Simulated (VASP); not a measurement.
OSZICAR of a VASP run on CsHgF3 (space group Pm-3m):

### OSZICAR
```
       N       E                     dE             d eps       ncg     rms          rms(c)
DAV:   1     0.337128107173E+03    0.33713E+03   -0.22724E+04   500   0.159E+03
DAV:   2     0.130365355513E+01   -0.33582E+03   -0.33001E+03   606   0.366E+02
DAV:   3    -0.191627184597E+02   -0.20466E+02   -0.20396E+02   577   0.969E+01
DAV:   4    -0.193357392522E+02   -0.17302E+00   -0.17286E+00   630   0.956E+00
DAV:   5    -0.193376011317E+02   -0.18619E-02   -0.18607E-02   590   0.867E-01    0.136E+01
DAV:   6    -0.163716139329E+02    0.29660E+01   -0.12642E+01   654   0.380E+01    0.101E+01
DAV:   7    -0.163900526789E+02   -0.18439E-01   -0.14459E+00   513   0.868E+00    0.682E+00
DAV:   8    -0.163593658221E+02    0.30687E-01   -0.45821E-01   551   0.560E+00    0.135E+00
DAV:   9    -0.163316858342E+02    0.27680E-01   -0.14564E-01   543   0.345E+00    0.160E-01
DAV:  10    -0.163329970689E+02   -0.13112E-02   -0.10478E-02   568   0.974E-01    0.170E-01
DAV:  11    -0.163330479136E+02   -0.50845E-04   -0.21907E-04   615   0.155E-01    0.832E-02
DAV:  12    -0.163332252871E+02   -0.17737E-03   -0.21034E-04   522   0.129E-01    0.963E-03
DAV:  13    -0.163332300471E+02   -0.47600E-05   -0.26213E-05   593   0.499E-02    0.157E-02
DAV:  14    -0.163332293033E+02    0.74375E-06   -0.27780E-06   443   0.193E-02
   1 F= -.16333229E+02 E0= -.16333308E+02  d E =0.235075E-03
```

Problem. Which electronic solver shows in the log?

Solution. It is blocked Davidson (ALGO = Normal, or the opening steps of other solvers). The INCAR had ALGO = Normal.

Problem. Can the final energy be trusted as converged?

Solution. The run converged. It stopped with EDIFF = 1E-6, NELM = 100 (PBE GGA, plane waves, VASP's PBE PAW potentials (set 64)).

The structure comes from a computed database's CsHgF3 entry (Pm-3m); how it stands against other phases isn't given here. The cell was not relaxed at this level. The run is one of a series of settings (ISMEAR = 1, SIGMA = 0.01 against the base run), some of them coarse on purpose.
